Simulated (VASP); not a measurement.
GW runs with VASP on NaBr (rock salt), on PBE orbitals with a Kohn-Sham gap of 4.15 eV on the mesh.

```cif
data_BrNa
_chemical_formula_sum 'Na1 Br1'
_space_group_name_H-M_alt 'P 1'
_space_group_IT_number 1
_cell_length_a 4.22143
_cell_length_b 4.22143
_cell_length_c 4.22143
_cell_angle_alpha 60.000
_cell_angle_beta 60.000
_cell_angle_gamma 60.000
loop_
_space_group_symop_operation_xyz
  'x, y, z'
loop_
_atom_site_label
_atom_site_type_symbol
_atom_site_fract_x
_atom_site_fract_y
_atom_site_fract_z
_atom_site_occupancy
Na1 Na 0.00000 0.00000 0.00000 1
Br1 Br 0.50000 0.50000 0.50000 1
```

Run with PREC = Normal, 500 eV cut-off, 4×4×4 Γ-centred mesh, Gaussian smearing of 0.010 eV, potentials Na_sv_GW Br_GW.

The mesh is coarse and the basis finite, so the quasiparticle values are not converged.

```tsv
run	level	NBANDS	ENCUTGW (eV)	QP gap (eV)	smallest direct QP gap (eV)
run 1	G0W0@PBE, 1 step(s)	64	150	6.53	6.53
run 2	G0W0@PBE, 1 step(s)	160	200	6.72	6.72
run 3	evGW0@PBE, 4 step(s)	160	200	[?]	[?]
```

Problem. Some entries are withheld; supply them.

Solution. 
- run 3, QP gap (eV): 7.18
- run 3, smallest direct QP gap (eV): 7.18

Left out are failed runs and those that VASP or the mesh makes unfit.

The compound is NaBr in the rock salt structure. The cell was not relaxed at this level.
